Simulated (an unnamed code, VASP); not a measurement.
# TiO2 in two plane-wave programs

Aim: how closely do two programs agree when they are given the same cell, functional and k mesh? Of the first pair: The structure shown is the start of the unnamed-code relaxation below; VASP solves that cell, so the two are compared at the walk's first step.

Method: plane waves, with VASP 6.6.1 beside it; LDA, in the unnamed code.

### Step 1. Set-up

The cell holds 3 atoms: 1 Ti and 2 O. Its edges and angles: a = 3.020 Å, b = 3.020 Å, c = 28.700 Å, α = 90.0°, β = 90.0°, γ = 120.0°. Vacuum lies along c. The height across the vacuum is the one that the program set for its solve, not the one typed.

### Step 2. The unnamed code: relaxation, LDA

The unnamed code runs on its default PAW (the set named soft_2) files.

The two programs are compared at the cell with which this relaxation starts, whose forces are those of its first step.

The input, input.yaml:

```yaml
crystal:
  lattice:
    - [3.02, 0.0, 0.0]
    - [-1.51, 2.6154, 0.0]
    - [0.0, 0.0, 20.0]
  atoms:
    - { symbol: Ti, position: [0.333333, 0.666667, 0.5] }
    - { symbol: O, position: [0.666667, 0.333333, 0.56125] }
    - { symbol: O, position: [0.666667, 0.333333, 0.43875] }
  periodic: [true, true, false]
kpoints:
  mp_grid: { grid: [9, 9, 1] }
hamiltonian:
  xc: lda
scf:
  occupations: { method: gaussian, width: 0.1 }
output:
  forces: true
  stress: true
  eigenvalues: true
relax:
  adjacent_minimum: "off"
  f_tol: 0.05
  max_steps: 80
  cell: { stress_2d_tol: 0.02 }
```

Started as:

```bash
dft run input.yaml --threads 8 --pin off --max-ram 14336MiB --backend cpu --events-out ev --progress --plain --runs-dir out
```

Numbers of over 12 decimals in the logs are rounded to 6 here.

The log of the run:

```text
Warning: crystal.periodic: the lattice vector that does not repeat stood 0.000° off the slab's normal, 20.000 Å along it as the deck builds it. The run solves the slab on a vector along the normal, 28.700 Å long, with every atom where it was (on the deck's vector they left 17.55 Å outside them, and the widest stretch free of ions among them is 1.23 Å). A fractional position that the run reports is one of the run's ce [...]
Warning: the atoms were moved onto the symmetric positions of the space group found under crystal.symmetry.tolerance 1.0e-5 (fractional; no operation is sought that the atoms, as they stand in a round, miss by more than twice it, and no atom is moved by as much as it), and the run uses the moved positions. Before a round's move an operation carried an atom to 4.03e-6 Å from where it should land, the largest such dist [...]
[...]
SCF iter   2: F=—  HF=-3563.263466 eV  |F-HF|=—  |Δ(HF+E_count)|=   7.99e-6  Δρ=2.25e-4  dr2=6.88e-5  ethr=1.82e-7  ⟨swp⟩=2.4  Hψ=321  notcnv=0
SCF iter   3: F=—  HF=-3563.263468 eV  |F-HF|=—  |Δ(HF+E_count)|=   2.05e-6  Δρ=2.00e-4  dr2=6.40e-5  ethr=1.82e-7  ⟨swp⟩=2.8  Hψ=364  notcnv=0
SCF iter   4: F=—  HF=-3563.263460 eV  |F-HF|=—  |Δ(HF+E_count)|=   7.46e-6  Δρ=3.01e-5  dr2=4.83e-7  ethr=1.82e-7  ⟨swp⟩=3.3  Hψ=328  notcnv=0
SCF iter   5: F=—  HF=-3563.263531 eV  |F-HF|=—  |Δ(HF+E_count)|=   7.06e-5  Δρ=4.82e-6  dr2=1.36e-8  ethr=2.01e-9  ⟨swp⟩=4.0  Hψ=457  notcnv=0
SCF iter   6: F=—  HF=-3563.263531 eV  |F-HF|=—  |Δ(HF+E_count)|=   1.00e-9  Δρ=2.16e-6  dr2=2.72e-9  ethr=5.68e-11  ⟨swp⟩=3.3  Hψ=404  notcnv=0
SCF iter   7: F=—  HF=-3563.263531 eV  |F-HF|=—  |Δ(HF+E_count)|=  1.82e-10  Δρ=2.78e-7  dr2=9.68e-11  ethr=1.13e-11  ⟨swp⟩=2.1  Hψ=343  notcnv=0
SCF iter   8: F=—  HF=-3563.263531 eV  |F-HF|=—  |Δ(HF+E_count)|=  5.46e-11  Δρ=1.51e-7  dr2=2.38e-11  ethr=1.00e-12  ⟨swp⟩=3.8  Hψ=377  notcnv=0
SCF iter   9: F=-3563.263531 eV  HF=-3563.263531 eV  |F-HF|=6.82e-12  |Δ(HF+E_count)|=  1.64e-11  Δρ=1.93e-8  dr2=2.96e-13  ethr=1.00e-12  ⟨swp⟩=11.4  Hψ=1586  notcnv=0
SCF 6 converged in 9 iterations: F = -3563.263531 eV  dr2 = 2.96e-13
relax step   6: F+E_penalty+E_count = -3563.26353087 eV  Δ(F+E_penalty+E_count) = +1.281e-2 eV  max|allowed force component| = 2.610e-2 eV/Å  Δτ_max = 0.0000 Å  P = -0.407 N/m  Ω = 198.849 Å³  fix = [c, alpha, beta]  reactions: c -0.000 N/m  stress off target by 4.07e-1 N/m on what of the cell is left free  SCF on the basis re-selected at this cell (its energy is not comparable with the rows above)  (9 SCF iters)
[...]
relax step   7: F+E_penalty+E_count = -3563.26445585 eV  Δ(F+E_penalty+E_count) = -9.250e-4 eV  max|allowed force component| = 6.669e-4 eV/Å  Δτ_max = 0.0015 Å  P = +0.002 N/m  Ω = 198.230 Å³  energy of the carried Pulay correction = +6.150e-4 eV  fix = [c, alpha, beta]  reactions: c +0.000 N/m  (5 SCF iters, dr2 threshold 2.67e-7 eV, accepted)
[...]
relax step   8: F+E_penalty+E_count = -3563.26385855 eV  Δ(F+E_penalty+E_count) = +5.973e-4 eV  max|allowed force component| = 8.157e-4 eV/Å  Δτ_max = 0.0000 Å  P = -0.010 N/m  Ω = 198.230 Å³  fix = [c, alpha, beta]  reactions: c -0.000 N/m  stress off target by 1.05e-2 N/m on what of the cell is left free  SCF on the basis re-selected at this cell (its energy is not comparable with the rows above)  (9 SCF iters)
basis re-selected at this cell: Δ(F+E_penalty+E_count) = +5.973e-4 eV, ΔP = -0.013 N/m vs the last step (what re-selecting the basis moved, of the pressure what is left beyond the Pulay correction that the steps carried, after the strain that the cell walked since its last selection, with what the two solves' SCF thresholds leave and, on support functions, any second-order correction that the steps lacked; it is no m [...]
SCF converged after 9 iterations
Free energy (F): -3563.263859 eV
Harris-Foulkes:  -3563.263859 eV  (|F-HF|=1.09e-11)
Internal energy: -3563.263859 eV  (E = F + TS)
E sigma→0 (E₀):  -3563.263859 eV
Fermi energy:    -8.302298 eV
--- Per-component energies (eV) ---
  E_band       = -617.645856
  E_kinetic    = 622.405832
  E_local      = -47718.124945  (includes V_loc(G=0)·N_el)
  E_nonlocal   = 107.641711
  E_hartree    = 23460.840930
  E_xc         = -242.590214
  E_vxc        = -309.319096  (∫ρ·V_xc dr)
  E_paw        = -1291.013857  (= ΣΔE_a)
  E_vpaw       = -241.936319  (= ΣTr[D̂ρ^β])
  E_aug_tail   = 0.005121  (compensation charges beyond the density's cutoff)
  E_ewald      = 21497.051771
  E_core_change = 0.519793  (= ΣΔE_core)
  E_smearing   = -0.000000  (= −TS)
  E_closure    = -0.000000  (closes the sum)
  Σ components = -3563.263859   (vs F -3563.263859, Δ=0.00e0)
--- Forces (eV/Å), atoms counted from 1 ---
  atom   1  Ti     0.00000000     0.00000000     0.00000000
  atom   2  O      0.00000000     0.00000000    -0.00081566
  atom   3  O      0.00000000     0.00000000     0.00081566
  max |Σ_I F_I| component: 6.89e-16 eV/Å
--- 2D stress c σ (N/m, compression-positive) ---
       -0.010460      -0.000000       0.000000
       -0.000000      -0.010460      -0.000000
        0.000000      -0.000000      -0.000000
  P = ½ c Tr σ = -0.0105 N/m
--- Band table (eV; the first three rows and the last of 12) ---
  k-point 0: bands = ["-64.8594", "-41.4085", "-41.1001", "-41.1001", "-26.7572", "-24.6990", "-13.5991", "-11.9364", "-11.9364", "-10.5107", "-10.5107", "-9.1975", "-5.6261", "-4.3868", "-4.3868", "-4.3743"]
  k-point 1: bands = ["-64.8430", "-41.3815", "-41.2138", "-41.1217", "-26.6010", "-24.7229", "-13.4470", "-12.1998", "-11.7687", "-10.8386", "-10.7083", "-9.0309", "-6.0324", "-4.4678", "-4.4331", "-4.2398"]
  k-point 2: bands = ["-64.8013", "-41.4933", "-41.3125", "-41.1761", "-26.2155", "-24.7844", "-13.3579", "-12.3915", "-11.4438", "-11.3361", "-11.1512", "-8.9365", "-6.8481", "-4.5584", "-4.3598", "-4.1096"]
  k-point 11: bands = ["-64.6998", "-41.8361", "-41.6135", "-41.1434", "-25.3255", "-24.9050", "-13.6434", "-12.1579", "-12.1476", "-11.9654", "-10.6472", "-9.3143", "-7.5053", "-5.7808", "-3.5299", "-3.5132"]
--- Relaxed structure (6 steps of the walk, 6 accepted, 2 SCFs on fresh bases) ---
  F+E_penalty+E_count = -3563.26385855 eV   max|allowed force component| = 8.157e-4 eV/Å   (the final SCF, on the basis selected at the relaxed cell)
  cell:  # Å, volume = 198.2303 Å³
    - [2.824091, 0, 0]
    - [-1.412046, 2.445735, 0]
    - [0, 0, 28.700000]
  atoms:
    - { symbol: Ti, position: [0.333333, 0.666667, 0.348432] }
    - { symbol: O, position: [0.666667, 0.333333, 0.387117] }
    - { symbol: O, position: [0.666667, 0.333333, 0.309748] }
```

Wall time 10 s (8 threads of Intel Xeon 6975P-C (Granite Rapids), shared host).

### Step 3. VASP: single point, LDA, start cell, pair 1

The same cell, functional (in two slightly different forms), mesh and smearing now go to VASP, with its own data sets.

Lines of VASP's logs that name or quote its potential files are left out.

The input, INCAR:

```
SYSTEM = TiO2
PREC = Accurate
ENCUT = 520
EDIFF = 1E-06
NELM = 120
ISMEAR = 0
SIGMA = 0.1
LREAL = .FALSE.
ALGO = Normal
GGA = PW92
NBANDS = 18
LASPH = .TRUE.
LORBIT = 11
LWAVE = .FALSE.
LCHARG = .FALSE.
ISIF = 2
LDIPOL = .TRUE.
IDIPOL = 3
DIPOL = 0.5 0.5 0.348
LVHAR = .TRUE.
GGA_COMPAT = .FALSE.
EFERMI = MIDGAP
NELMDL = -8
KPAR = 2
```

The input, POSCAR:

```
TiO2
1.0
    3.0200020000      0.0000000000      0.0000000000
   -1.5100010000      2.6153980000      0.0000000000
    0.0000000000      0.0000000000     28.7000000000
Ti O
1 2
Direct
    0.3333333971      0.6666667941      0.3484320557
    0.6666667304      0.3333334608      0.3911149825
    0.6666667304      0.3333334608      0.3057491288
```

The input, KPOINTS:

```
Automatic mesh
0
Gamma
9 9 1
0 0 0
```

PAW data sets: Ti_sv and O (LDA family, release 64).

Started as:

```bash
mpirun -np 2 vasp_std
```

The log of the run:

```text
[banner, memory and clock lines left out]
running    2 mpi-ranks, on    1 nodes
 distrk:  each k-point on    1 cores,    2 groups
 distr:  one band on    1 cores,    1 groups

 POSCAR found type information on POSCAR TiO
 POSCAR found :  2 types and       3 ions
|                                                                             |
|               ----> ADVICE to this user running VASP <----                  |
|                                                                             |
|     You enforced a specific xc type in the INCAR file but a different       |
|     [... a line on the potential file left out ...]
|     I HOPE YOU KNOW WHAT YOU ARE DOING!                                     |
|                                                                             |

 LDA part: xc-table for (Slater(with rela. corr.)+PW92), standard interpolation
 POSCAR, INCAR and KPOINTS ok, starting setup
 FFT: planning ... GRIDC
 FFT: planning ... GRID_SOFT
 FFT: planning ... GRID
 WAVECAR not read
 entering main loop
       N       E                     dE             d eps       ncg     rms          rms(c)
DAV:   1     0.214746292028E+03    0.21475E+03   -0.11686E+04   528   0.106E+03
DAV:   2     0.150331257427E+01   -0.21324E+03   -0.20656E+03   594   0.285E+02
DAV:   3    -0.339298531355E+02   -0.35433E+02   -0.35253E+02   656   0.116E+02
DAV:   4    -0.352822256050E+02   -0.13524E+01   -0.13497E+01   630   0.227E+01
DAV:   5    -0.353666739592E+02   -0.84448E-01   -0.84429E-01   662   0.387E+00
DAV:   6    -0.353675749474E+02   -0.90099E-03   -0.90096E-03   576   0.499E-01
DAV:   7    -0.353676035619E+02   -0.28614E-04   -0.28614E-04   688   0.696E-02
DAV:   8    -0.353676037523E+02   -0.19047E-06   -0.19054E-06   560   0.723E-03    0.185E+01
DAV:   9    -0.310664520662E+02    0.43012E+01   -0.84391E+01   566   0.739E+01    0.256E+01
DAV:  10    -0.284202064401E+02    0.26462E+01   -0.94268E+01   564   0.651E+01    0.908E+00
DAV:  11    -0.273772551629E+02    0.10430E+01   -0.22498E+00   454   0.134E+01    0.637E+00
DAV:  12    -0.265805012940E+02    0.79675E+00   -0.39676E+00   576   0.171E+01    0.262E+00
DAV:  13    -0.265972349839E+02   -0.16734E-01   -0.10302E+00   586   0.833E+00    0.222E+00
DAV:  14    -0.265841016847E+02    0.13133E-01   -0.11015E+00   540   0.863E+00    0.212E+00
[...]
DAV:  19    -0.265244311109E+02    0.41588E-03   -0.12709E-03   532   0.301E-01    0.397E-02
DAV:  20    -0.265244278341E+02    0.32768E-05   -0.98235E-05   520   0.818E-02    0.845E-03
DAV:  21    -0.265244408850E+02   -0.13051E-04   -0.42700E-06   516   0.177E-02    0.431E-03
DAV:  22    -0.265244649869E+02   -0.24102E-04   -0.10342E-05   438   0.284E-02    0.824E-03
DAV:  23    -0.265244830472E+02   -0.18060E-04   -0.10864E-06   408   0.623E-03    0.102E-02
DAV:  24    -0.265244854395E+02   -0.23923E-05   -0.21736E-06   310   0.135E-02    0.482E-03
DAV:  25    -0.265244867812E+02   -0.13417E-05   -0.20696E-06   336   0.118E-02    0.645E-04
DAV:  26    -0.265244871948E+02   -0.41360E-06   -0.10151E-07   250   0.309E-03
   1 F= -.26524487E+02 E0= -.26524487E+02  d E =-.705598E-14
```

OUTCAR, selected parts (step 3):

```text
ion  position               nearest neighbor table
   1  0.333  0.667  0.348-   2 2.13   3 2.13   2 2.13   2 2.13   3 2.13   3 2.13
   2  0.667  0.333  0.391-   1 2.13   1 2.13   1 2.13
   3  0.667  0.333  0.306-   1 2.13   1 2.13   1 2.13

  LATTYP: Found a hexagonal cell.
 ALAT       =     3.0200020000
 C/A-ratio  =     9.5033049647

 Subroutine GETGRP returns: Found 12 space group operations
 (whereof  6 operations were pure point group operations)

The static configuration has the point symmetry C_3v.
 The point group associated with its full space group is D_3h.

 Found     12 irreducible k-points:

   k-points           NKPTS =     12   k-points in BZ     NKDIM =     12   number of bands    NBANDS=     18

   dimension x,y,z NGX =    24 NGY =   24 NGZ =  216
   dimension x,y,z NGXF=    48 NGYF=   48 NGZF=  432

   ENCUT  =  520.0 eV  38.22 Ry    6.18 a.u.   5.62  5.62 53.36*2*pi/ulx,y,z

   NELECT =      24.0000    total number of electrons

 k-points in reciprocal lattice and weights: Automatic mesh
   0.00000000  0.00000000  0.00000000       0.012
   0.11111111 -0.00000000  0.00000000       0.074
   0.22222222  0.00000000  0.00000000       0.074
   0.33333333  0.00000000  0.00000000       0.074
   0.44444444  0.00000000  0.00000000       0.074
   0.11111111  0.11111111  0.00000000       0.074
   0.22222222  0.11111111  0.00000000       0.148
   0.33333333  0.11111111  0.00000000       0.148
   0.44444444  0.11111111  0.00000000       0.074
   0.22222222  0.22222222  0.00000000       0.074
   0.33333333  0.22222222  0.00000000       0.148
   0.33333333  0.33333333  0.00000000       0.025

 dipolmoment           0.000000      0.000000      0.000002 electrons x Angstroem

 average (electrostatic) potential at core
       1 -88.3103       2 -81.9403       3 -81.9403

 E-fermi :  -6.6801

 k-point     1 :       0.0000    0.0000    0.0000
  band No.  band energies     occupation
    ...
      8      -9.3784      2.00000
      9      -9.3784      2.00000
     10      -8.3384      2.00000
     11      -8.3384      2.00000
     12      -7.3663      2.00000
     13      -4.6776      0.00000
     14      -3.8071      0.00000
     15      -3.8071      0.00000
     16      -3.6607      0.00000
     17      -3.6607      0.00000
    ...

 k-point     2 :       0.1111   -0.0000    0.0000
  band No.  band energies     occupation
    ...
      8      -9.6533      2.00000
      9      -9.2649      2.00000
     10      -8.6018      2.00000
     11      -8.4904      2.00000
     12      -7.2664      2.00000
     13      -4.9970      0.00000
     14      -3.8422      0.00000
     15      -3.7418      0.00000
     16      -3.6919      0.00000
     17      -3.4965      0.00000
    ...

 k-point     3 :       0.2222    0.0000    0.0000
  band No.  band energies     occupation
    ...
      8     -10.0444      2.00000
      9      -9.1190      2.00000
     10      -8.9748      2.00000
     11      -8.8333      2.00000
     12      -7.2423      2.00000
     13      -5.5883      0.00000
     14      -3.9137      0.00000
     15      -3.7049      0.00000
     16      -3.5835      0.00000
     17      -3.1267      0.00000
    ...

  Total       -7.3340145     -7.3340119     -7.9572624      0.0000000     -0.0000000      0.0000000
  in kB      -51.8352778    -51.8352599    -56.2402634      0.0000000     -0.0000000      0.0000000
  external PRESSURE =     -53.3036004 kB  Pullay stress =       0.0000000 kB

  energy-cutoff  :      520.00
  volume of cell :      226.69
      direct lattice vectors                 reciprocal lattice vectors
     3.020002000  0.000000000  0.000000000     0.331125609  0.191175492  0.000000000
    -1.510001000  2.615398000  0.000000000     0.000000000  0.382350984  0.000000000
     0.000000000  0.000000000 28.700000000     0.000000000  0.000000000  0.034843206

 POSITION                                       TOTAL-FORCE (eV/Angst)
 -----------------------------------------------------------------------------------
      0.00000      1.74360     10.00000        -0.000000      0.000000      0.000000
      1.51000      0.87180     11.22500         0.000000     -0.000000     -3.228336
      1.51000      0.87180      8.77500         0.000000      0.000000      3.228336
 -----------------------------------------------------------------------------------
    total drift:                               -0.000000     -0.001284      0.000113

  FREE ENERGIE OF THE ION-ELECTRON SYSTEM (eV)
  ---------------------------------------------------
  free  energy   TOTEN  =       -26.5244871948 eV

  energy  without entropy=      -26.5244871948  energy(sigma->0) =      -26.52448719

 vacuum level on the upper side and lower side of the slab         1.905         1.905

 total charge
# of ion       s       p       d       tot
------------------------------------------
    1        2.180   6.176   1.700  10.056
    2        1.571   3.295   0.000   4.867
    3        1.571   3.295   0.000   4.867
--------------------------------------------------
tot          5.323  12.767   1.700  19.790

[... 3 further parts left out ...]
```

This run has no spin polarisation, so a moment on Ti, if there is one, isn't seen.

### Step 4. Differences

Known differences besides the potentials themselves: the unnamed code cuts the interaction across the vacuum, VASP repeats the sheet with a dipole correction (LDIPOL); VASP's log shows a relativistic correction to its local exchange, the unnamed code's none; the unnamed code takes its cutoff from its data sets, VASP runs at 520 eV. Total energies have different zeros and are not compared.

Forces (eV/Å; atoms numbered as in POSCAR):

```tsv
atom	unnamed code x, y, z	VASP x, y, z
Ti1	0.000, 0.000, 0.000	0.000, 0.000, 0.000
O2	0.000, 0.000, -3.284	0.000, 0.000, -3.228
O3	0.000, 0.000, 3.284	0.000, 0.000, 3.228
```

The forces differ by 26 meV/Å r.m.s., which is 1.7 % of the r.m.s. force of 1.522 eV/Å (both taken over all components). Where the cell holds vacuum, a pressure given here is an average over it and none of the material.

### Step 5. The unnamed code: relaxation, LDA

This run makes the geometry at which the two programs are then compared. This pair takes another cell of the material, with 9 atoms against 3 for the pair before.

The structure compared here is the end of the unnamed-code relaxation.

The input, input.yaml:

```yaml
crystal:
  lattice:
    - [0.0, -4.8913177043, 0.0]
    - [-4.2360053899, -2.4456588522, 0.0]
    - [0.0, 0.0, -28.7]
  atoms:
    - { symbol: Ti, position: [0.3333333333, 0.6666666667, 0.6515680232] }
    - { symbol: Ti, position: [0.0, 0.3333333333, 0.6439026382] }
    - { symbol: Ti, position: [0.6666666667, 0.0, 0.6592334495] }
    - { symbol: O, position: [0.6729217385, 0.3395882119, 0.6128841063] }
    - { symbol: O, position: [0.3208234949, 0.006254506, 0.6128840691] }
    - { symbol: O, position: [1.0062543128, 0.6541568283, 0.6128841436] }
    - { symbol: O, position: [0.6604115949, 0.3270784548, 0.6902517822] }
    - { symbol: O, position: [0.3458431717, -0.006254506, 0.6902517449] }
    - { symbol: O, position: [0.9937456872, 0.679176505, 0.6902518195] }
  periodic: [true, true, false]
kpoints:
  mp_grid: { grid: [6, 6, 1] }
hamiltonian:
  xc: lda
scf:
  occupations: { method: fixed }
output:
  forces: true
  stress: true
  eigenvalues: true
relax:
  adjacent_minimum: "off"
  f_tol: 0.002
  max_steps: 120
  cell: { stress_2d_tol: 0.005 }
```

Started as:

```bash
dft run input.yaml --threads 8 --pin off --max-ram 14336MiB --backend cpu --events-out ev --progress --plain --runs-dir out
```

The log of the run:

```text
[...]
Crystal: 9 atoms, lattice volume = 594.654 Å³
Basis set: ecut = 420 eV, 11633 PW (Γ)
Bands: 45, of which v1, the nominal top of the filled ones, is band 36 counted from 1 (35 counted from 0)
Symmetry: 6 space group operations
[...]
k-points: 7 of 36 (time reversal used)
[...]
- { symbol: Ti, position: [0, 0.333333, 0.639221] }
    - { symbol: Ti, position: [0.666667, -8.376901021786401e-19, 0.663915] }
    - { symbol: O, position: [0.658111, 0.333099, 0.612656] }
    - { symbol: O, position: [0.342124, -0.00855589, 0.612656] }
    - { symbol: O, position: [0.999766, 0.675457, 0.612656] }
    - { symbol: O, position: [0.666901, 0.341889, 0.690480] }
    - { symbol: O, position: [0.324543, 0.000234356, 0.690480] }
    - { symbol: O, position: [1.008556, 0.657876, 0.690480] }
[key lines of the parts left out:]
SCF converged after 10 iterations
Free energy (F): -10690.324430 eV
Fermi energy:    -8.686503 eV
P = ½ c Tr σ = 0.0005 N/m
```

It took 36 s on 8 threads of Intel Xeon 6975P-C (Granite Rapids), shared host.

[end of part 1 of 2]

[Lines on the potential files, build, host, timing and source positions are cut from VASP's logs without a mark.]

[Logs are printed without paths, hosts, clocks, repeated set-up lines and the standing remarks that a program may print on its own settings, such as how far it seeks lower states.]

[Hosts, paths, dates, database ids (printed as entryN), source tags and the programs' standing remarks are cut or masked in the printed files.]

[VASP runs that did not converge can be left out without a line of their own.]
